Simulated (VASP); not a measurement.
These are PBE GGA, VASP's PBE PAW potentials (set 64) (plane waves; VASP) values and carry that method's errors.

VASP ran on this input.

INCAR:
```
! general
SYSTEM  = Ga32As31N
PREC    = Normal
ENCUT   = 400
LREAL   = Auto
LASPH   = .TRUE.
ISYM    = 0
NELECT  = 254.0

! electronic loop
EDIFF   = 1E-5
NELM    = 100
NELMIN  = 4
ALGO    = Fast
LMAXMIX = 4

! smearing
ISMEAR  = 0
SIGMA   = 0.05

! functional
GGA     = PE

! ions
IBRION  = 2
NSW     = 60
ISIF    = 2
EDIFFG  = -0.03

! output
LWAVE   = .FALSE.
LCHARG  = .FALSE.
```

File POSCAR:
```
Ga32As31N
1
   11.5222104212    -0.0000000000    -0.0000000000
   -0.0000000000    11.5222104212     0.0000000000
    0.0000000000     0.0000000000    11.5222104212
Ga As N
32 31 1
Direct
  0.5000000000   0.0000000000   0.0000000000
  0.7500000000   0.2500000000   0.0000000000
  0.7500000000   0.0000000000   0.2500000000
  0.0000000000   0.0000000000   0.0000000000
  0.2500000000   0.2500000000   0.0000000000
  0.5000000000   0.5000000000   0.0000000000
  0.7500000000   0.7500000000   0.0000000000
  0.2500000000   0.0000000000   0.2500000000
  0.5017910000   0.2543520000   0.2512100000
  0.7456170000   0.4962150000   0.2506040000
  0.5000000000   0.0000000000   0.5000000000
  0.7462370000   0.2480720000   0.4963340000
  0.7500000000   0.0000000000   0.7500000000
  0.0000000000   0.5000000000   0.0000000000
  0.2500000000   0.7500000000   0.0000000000
  0.0000000000   0.2500000000   0.2500000000
  0.2500000000   0.5000000000   0.2500000000
  0.5000000000   0.7500000000   0.2500000000
  0.0000000000   0.0000000000   0.5000000000
  0.2500000000   0.2500000000   0.5000000000
  0.4981490000   0.5003530000   0.4965860000
  0.7500000000   0.7500000000   0.5000000000
  0.2500000000   0.0000000000   0.7500000000
  0.5000000000   0.2500000000   0.7500000000
  0.7500000000   0.5000000000   0.7500000000
  0.0000000000   0.7500000000   0.2500000000
  0.0000000000   0.5000000000   0.5000000000
  0.2500000000   0.7500000000   0.5000000000
  0.0000000000   0.2500000000   0.7500000000
  0.2500000000   0.5000000000   0.7500000000
  0.5000000000   0.7500000000   0.7500000000
  0.0000000000   0.7500000000   0.7500000000
  0.6250000000   0.1250000000   0.1250000000
  0.8750000000   0.3750000000   0.1250000000
  0.8750000000   0.1250000000   0.3750000000
  0.1250000000   0.1250000000   0.1250000000
  0.3750000000   0.3750000000   0.1250000000
  0.6250000000   0.6250000000   0.1250000000
  0.8750000000   0.8750000000   0.1250000000
  0.3750000000   0.1250000000   0.3750000000
  0.8750000000   0.6250000000   0.3750000000
  0.6250000000   0.1250000000   0.6250000000
  0.8750000000   0.3750000000   0.6250000000
  0.8750000000   0.1250000000   0.8750000000
  0.1250000000   0.6250000000   0.1250000000
  0.3750000000   0.8750000000   0.1250000000
  0.1250000000   0.3750000000   0.3750000000
  0.3750000000   0.6250000000   0.3750000000
  0.6250000000   0.8750000000   0.3750000000
  0.1250000000   0.1250000000   0.6250000000
  0.3750000000   0.3750000000   0.6250000000
  0.6250000000   0.6250000000   0.6250000000
  0.8750000000   0.8750000000   0.6250000000
  0.3750000000   0.1250000000   0.8750000000
  0.6250000000   0.3750000000   0.8750000000
  0.8750000000   0.6250000000   0.8750000000
  0.1250000000   0.8750000000   0.3750000000
  0.1250000000   0.6250000000   0.6250000000
  0.3750000000   0.8750000000   0.6250000000
  0.1250000000   0.3750000000   0.8750000000
  0.3750000000   0.6250000000   0.8750000000
  0.6250000000   0.8750000000   0.8750000000
  0.1250000000   0.8750000000   0.8750000000
  0.6207370000   0.3718100000   0.3762860000
```

### KPOINTS
```
Automatic mesh
0
Gamma
1 1 1
0 0 0
```

POTCAR, in this order: Ga As N (PBE.64 set). Program: vasp_gam.

The resulting files:

OSZICAR:
```
...
RMM:   2    -0.265905001528E+03   -0.22050E+00   -0.32568E+00   323   0.304E+00    0.153E+00
RMM:   3    -0.265894357991E+03    0.10644E-01   -0.40998E-01   340   0.107E+00    0.814E-01
RMM:   4    -0.265891125586E+03    0.32324E-02   -0.12845E-01   324   0.535E-01    0.370E-01
RMM:   5    -0.265888819016E+03    0.23066E-02   -0.24108E-02   349   0.218E-01    0.166E-01
RMM:   6    -0.265889656558E+03   -0.83754E-03   -0.76875E-03   331   0.111E-01    0.131E-01
RMM:   7    -0.265889420024E+03    0.23653E-03   -0.38583E-03   325   0.786E-02    0.596E-02
RMM:   8    -0.265889360938E+03    0.59086E-04   -0.41693E-04   321   0.323E-02    0.242E-02
RMM:   9    -0.265889371189E+03   -0.10251E-04   -0.27896E-04   281   0.196E-02    0.175E-02
RMM:  10    -0.265889361385E+03    0.98039E-05   -0.68214E-05   226   0.107E-02
   3 F= -.26588936E+03 E0= -.26585140E+03  d E =-.151320E+01
       N       E                     dE             d eps       ncg     rms          rms(c)
DAV:   1    -0.265993730172E+03   -0.10436E+00   -0.20056E+01   320   0.918E+00    0.146E+00
RMM:   2    -0.266095699892E+03   -0.10197E+00   -0.12293E+00   320   0.194E+00    0.622E-01
RMM:   3    -0.266104422591E+03   -0.87227E-02   -0.15919E-01   341   0.741E-01    0.447E-01
RMM:   4    -0.266102025178E+03    0.23974E-02   -0.26437E-02   322   0.302E-01    0.172E-01
RMM:   5    -0.266101860751E+03    0.16443E-03   -0.55996E-03   344   0.126E-01    0.111E-01
RMM:   6    -0.266101832544E+03    0.28207E-04   -0.14219E-03   325   0.676E-02    0.301E-02
RMM:   7    -0.266101863398E+03   -0.30854E-04   -0.43721E-04   336   0.338E-02    0.264E-02
RMM:   8    -0.266101848261E+03    0.15137E-04   -0.10151E-04   281   0.160E-02    0.655E-03
RMM:   9    -0.266101849630E+03   -0.13693E-05   -0.20792E-05   211   0.717E-03
   4 F= -.26610185E+03 E0= -.26606417E+03  d E =-.212488E+00
       N       E                     dE             d eps       ncg     rms          rms(c)
DAV:   1    -0.266104659921E+03   -0.28117E-02   -0.11511E+00   352   0.216E+00    0.332E-01
RMM:   2    -0.266110251757E+03   -0.55918E-02   -0.66843E-02   320   0.459E-01    0.151E-01
RMM:   3    -0.266110670131E+03   -0.41837E-03   -0.84888E-03   339   0.174E-01    0.972E-02
RMM:   4    -0.266110574460E+03    0.95671E-04   -0.13381E-03   322   0.698E-02    0.389E-02
RMM:   5    -0.266110577102E+03   -0.26422E-05   -0.35295E-04   333   0.310E-02    0.231E-02
RMM:   6    -0.266110575960E+03    0.11425E-05   -0.68824E-05   258   0.153E-02
   5 F= -.26611058E+03 E0= -.26607304E+03  d E =-.221215E+00
       N       E                     dE             d eps       ncg     rms          rms(c)
DAV:   1    -0.266200031609E+03   -0.89455E-01   -0.70616E+00   320   0.482E+00    0.104E+00
RMM:   2    -0.266245523976E+03   -0.45492E-01   -0.58063E-01   321   0.135E+00    0.463E-01
RMM:   3    -0.266250050220E+03   -0.45262E-02   -0.79741E-02   330   0.526E-01    0.248E-01
RMM:   4    -0.266249843654E+03    0.20657E-03   -0.13063E-02   324   0.210E-01    0.121E-01
RMM:   5    -0.266250028669E+03   -0.18502E-03   -0.31620E-03   330   0.996E-02    0.534E-02
RMM:   6    -0.266250085840E+03   -0.57171E-04   -0.68328E-04   341   0.465E-02    0.230E-02
RMM:   7    -0.266250098290E+03   -0.12450E-04   -0.14233E-04   304   0.213E-02    0.656E-03
RMM:   8    -0.266250101781E+03   -0.34917E-05   -0.34309E-05   224   0.973E-03
   6 F= -.26625010E+03 E0= -.26621256E+03  d E =-.139526E+00
       N       E                     dE             d eps       ncg     rms          rms(c)
DAV:   1    -0.266250534472E+03   -0.43618E-03   -0.36042E-02   376   0.345E-01    0.719E-02
RMM:   2    -0.266250768722E+03   -0.23425E-03   -0.29933E-03   321   0.968E-02    0.323E-02
RMM:   3    -0.266250793336E+03   -0.24614E-04   -0.41595E-04   325   0.379E-02    0.173E-02
RMM:   4    -0.266250792548E+03    0.78847E-06   -0.73801E-05   267   0.156E-02
   7 F= -.26625079E+03 E0= -.26621325E+03  d E =-.140217E+00
       N       E                     dE             d eps       ncg     rms          rms(c)
DAV:   1    -0.266266627846E+03   -0.15835E-01   -0.84084E-01   320   0.188E+00    0.317E-01
RMM:   2    -0.266269972520E+03   -0.33447E-02   -0.43426E-02   320   0.382E-01    0.117E-01
RMM:   3    -0.266270384612E+03   -0.41209E-03   -0.58070E-03   341   0.143E-01    0.658E-02
RMM:   4    -0.266270348655E+03    0.35958E-04   -0.70973E-04   322   0.527E-02    0.245E-02
RMM:   5    -0.266270367486E+03   -0.18831E-04   -0.19929E-04   334   0.254E-02    0.113E-02
RMM:   6    -0.266270367590E+03   -0.10484E-06   -0.48690E-05   248   0.114E-02
   8 F= -.26627037E+03 E0= -.26623256E+03  d E =-.195750E-01
       N       E                     dE             d eps       ncg     rms          rms(c)
DAV:   1    -0.266271105460E+03   -0.73797E-03   -0.68161E-02   368   0.537E-01    0.910E-02
RMM:   2    -0.266271384581E+03   -0.27912E-03   -0.35337E-03   320   0.109E-01    0.334E-02
RMM:   3    -0.266271420216E+03   -0.35635E-04   -0.47902E-04   342   0.408E-02    0.189E-02
RMM:   4    -0.266271418018E+03    0.21978E-05   -0.59670E-05   279   0.152E-02
   9 F= -.26627142E+03 E0= -.26623354E+03  d E =-.206255E-01
       N       E                     dE             d eps       ncg     rms          rms(c)
DAV:   1    -0.266273736696E+03   -0.23165E-02   -0.29489E-01   336   0.107E+00    0.190E-01
RMM:   2    -0.266275349135E+03   -0.16124E-02   -0.19430E-02   320   0.261E-01    0.680E-02
RMM:   3    -0.266275602943E+03   -0.25381E-03   -0.29495E-03   340   0.103E-01    0.415E-02
RMM:   4    -0.266275601495E+03    0.14482E-05   -0.38155E-04   323   0.393E-02    0.194E-02
RMM:   5    -0.266275606642E+03   -0.51476E-05   -0.96449E-05   305   0.186E-02
  10 F= -.26627561E+03 E0= -.26623746E+03  d E =-.418862E-02
       N       E                     dE             d eps       ncg     rms          rms(c)
DAV:   1    -0.266275620559E+03   -0.19064E-04   -0.10970E-03   376   0.659E-02    0.129E-02
RMM:   2    -0.266275628169E+03   -0.76104E-05   -0.85372E-05   297   0.174E-02    0.533E-03
RMM:   3    -0.266275629668E+03   -0.14990E-05   -0.14049E-05   193   0.727E-03    0.359E-03
RMM:   4    -0.266275629806E+03   -0.13815E-06   -0.20366E-06   130   0.290E-03
  11 F= -.26627563E+03 E0= -.26623747E+03  d E =-.421179E-02
       N       E                     dE             d eps       ncg     rms          rms(c)
DAV:   1    -0.266276111727E+03   -0.48206E-03   -0.70232E-02   336   0.533E-01    0.101E-01
RMM:   2    -0.266276457794E+03   -0.34607E-03   -0.45388E-03   320   0.125E-01    0.330E-02
RMM:   3    -0.266276509513E+03   -0.51719E-04   -0.63138E-04   330   0.487E-02    0.175E-02
RMM:   4    -0.266276512465E+03   -0.29518E-05   -0.98075E-05   304   0.190E-02
  12 F= -.26627651E+03 E0= -.26623815E+03  d E =-.882659E-03
       N       E                     dE             d eps       ncg     rms          rms(c)
DAV:   1    -0.266276525108E+03   -0.15595E-04   -0.12951E-03   368   0.727E-02    0.144E-02
RMM:   2    -0.266276530046E+03   -0.49382E-05   -0.73400E-05   301   0.163E-02    0.444E-03
RMM:   3    -0.266276530263E+03   -0.21733E-06   -0.74078E-06   174   0.566E-03    0.179E-03
RMM:   4    -0.266276530221E+03    0.42344E-07   -0.69142E-07   102   0.202E-03
  13 F= -.26627653E+03 E0= -.26623819E+03  d E =-.900415E-03
       N       E                     dE             d eps       ncg     rms          rms(c)
DAV:   1    -0.266276765143E+03   -0.23488E-03   -0.27270E-02   336   0.329E-01    0.698E-02
RMM:   2    -0.266276873803E+03   -0.10866E-03   -0.17043E-03   320   0.771E-02    0.246E-02
RMM:   3    -0.266276892947E+03   -0.19144E-04   -0.26153E-04   335   0.306E-02    0.116E-02
RMM:   4    -0.266276893874E+03   -0.92648E-06   -0.34660E-05   226   0.117E-02
  14 F= -.26627689E+03 E0= -.26623841E+03  d E =-.363653E-03
```

File OUTCAR:
```
------------------------ aborting loop because EDIFF is reached ----------------------------------------
  FORCE on cell =-STRESS in cart. coord.  units (eV):
  Direction    XX          YY          ZZ          XY          YZ          ZX
  --------------------------------------------------------------------------------------
  Total      -15.3495705    -15.3690731    -15.3999208      0.1857545      0.2166195      0.3376236
  in kB      -16.0767924    -16.0972190    -16.1295282      0.1945550      0.2268824      0.3536193
  external PRESSURE =     -16.1011799 kB  Pullay stress =       0.0000000 kB
  volume of cell :     1529.70
      direct lattice vectors                 reciprocal lattice vectors
    11.522210421  0.000000000  0.000000000     0.086788903  0.000000000  0.000000000
     0.000000000 11.522210421  0.000000000     0.000000000  0.086788903  0.000000000
     0.000000000  0.000000000 11.522210421     0.000000000  0.000000000  0.086788903
  FREE ENERGIE OF THE ION-ELECTRON SYSTEM (eV)
  ---------------------------------------------------
  free  energy   TOTEN  =      -266.2768938737 eV

  energy  without entropy=     -266.1999286072  energy(sigma->0) =     -266.23841124

 reached required accuracy - stopping structural energy minimisation
```
(Selected blocks of OUTCAR.)

### CONTCAR
```
Ga32As31N
   1.00000000000000
    11.5222104212000005    0.0000000000000000    0.0000000000000000
     0.0000000000000000   11.5222104212000005    0.0000000000000000
     0.0000000000000000    0.0000000000000000   11.5222104212000005
  Ga              As              N
    32    31     1
Direct
     0.5020157631307565    0.0025789777618025    0.0026077042788247
     0.7505957781000130    0.2492406938927015    0.0018292581315928
     0.7506170169658359    0.0018974593079823    0.2491034152557460
     0.9995254967451962    0.0005710677799515    0.0005227547912518
     0.2525594807325449    0.2520852616115520    0.0026218495159993
     0.4991324535675903    0.5008528440719556    0.0016963367012625
     0.7479121395760630    0.7473349700488456    0.0025757908912810
     0.2525843592167495    0.0026529073627074    0.2520935220636294
     0.5200509625183681    0.2704746712942441    0.2704584225785339
     0.7288282497965015    0.4790172707144479    0.2706082658973515
     0.4990374479188461    0.0017040007311902    0.5006839197907306
     0.7288121924940177    0.2701118455539780    0.4792790926852237
     0.7479626206154757    0.0025530076643312    0.7474168315286841
     0.9972369199898131    0.4979752794490342    0.0025696396199000
     0.2504283806642133    0.7496884328156044    0.0004886264719939
     0.9981101298213848    0.2495042721913650    0.2493716354345188
     0.2516501633290424    0.5009039565473785    0.2491021522528730
     0.4993933271469461    0.7484087265735603    0.2493335297585894
     0.9972977098199790    0.0025634246162444    0.4980226169250819
     0.2516109686955494    0.2492510293910090    0.5007252058361918
     0.5198854575451971    0.4793617170677399    0.4793801942981007
     0.7505539469681590    0.7479405186393342    0.5005377581174987
     0.2504568851979230    0.0005818034609594    0.7495989419723877
     0.4992931916177794    0.2495114592472223    0.7483224637665432
     0.7505418474541101    0.5005060140896225    0.7477688883414917
     0.9972540328646186    0.7473305626258819    0.2520405279313923
     0.9977082678082926    0.5004672844294195    0.5005664219934524
     0.2525161502128009    0.7473249544003073    0.4978346199375524
     0.9972687163915330    0.2520322364335675    0.7473356238387395
     0.2524230071518445    0.4979325107069329    0.7473562083412071
     0.5020016657225291    0.7473601914671273    0.7473168468355633
     0.9994627249778351    0.7495951807682657    0.7495452089201076
     0.6233960734937133    0.1313129843428168    0.1313113180240171
     0.8683757717075650    0.3761899504504406    0.1313181420588476
     0.8684307622404502    0.1312735804440389    0.3761564171172583
     0.1253973201642083    0.1253567379876158    0.1253747538705809
     0.3811364334967944    0.3736691888159148    0.1312143871438979
     0.6260899162794925    0.6185218527373720    0.1312944325029026
     0.8745260814269326    0.8743826881076102    0.1252254737104883
     0.3811220483334736    0.1312193602351671    0.3736138468997370
     0.8682807531793139    0.6183255129370449    0.3734256412903610
     0.6259533382776021    0.1311146677097475    0.6186796589185352
     0.8682321492045720    0.3731618797772392    0.6183364440427610
     0.8744916568051441    0.1252148375452957    0.8744221469208305
     0.1242822964813043    0.6246369001544418    0.1251693777897109
     0.3752599289718292    0.8755087048081925    0.1253496095219516
     0.1249386514304128    0.3749567438023074    0.3749220676466653
     0.3810960726180260    0.6186944973053158    0.3760947874948841
     0.6248999953254668    0.8749709317487437    0.3749434962797342
     0.1243068433062243    0.1252146348290632    0.6246163443894134
     0.3809842300144734    0.3761853949630512    0.6186892490452347
     0.6233271244682470    0.6184190889424002    0.6184099872555663
     0.8744338186751869    0.8753842446608694    0.6245410277706391
     0.3752728062833118    0.1253509841064021    0.8755200116311208
     0.6248887262540272    0.3749510551564285    0.8749953028734446
     0.8744429468125260    0.6244654387536669    0.8753368413009639
     0.1247798821241910    0.8749714282112955    0.3749458711629438
     0.1252330162108116    0.6244908698578633    0.6244844780178389
     0.3751007124838777    0.8743157691652492    0.6246068504008067
     0.1247844245481161    0.3749563847108752    0.8749941997336129
     0.3751181540817901    0.6246183278038442    0.8743749048688058
     0.6249055926917534    0.8749095755865320    0.8749784071051842
     0.1248970859541787    0.8749925518940735    0.8749755746416723
     0.6244189318974719    0.3747506997328042    0.3749846738662945
```

At this cut-off the stress carries a Pulay error, which pulls relaxed volumes low. The cell is charged, with a uniform compensating background. The supercell is sampled at Γ alone, which is coarse: total energies, pressure and levels can be off, energies of defects by several tenths of an eV.

The cell is a supercell with a defect, built from GaAs (zinc blende): N_As, charge +2. The run is not spin-polarised, so no state with unpaired spins was tried. The three highest levels that hold electrons lie together near 2.21 eV and are each only about a third filled: the energy and geometry are those of a metallic state with smeared occupations, not of a closed-shell +2 defect with a gap.
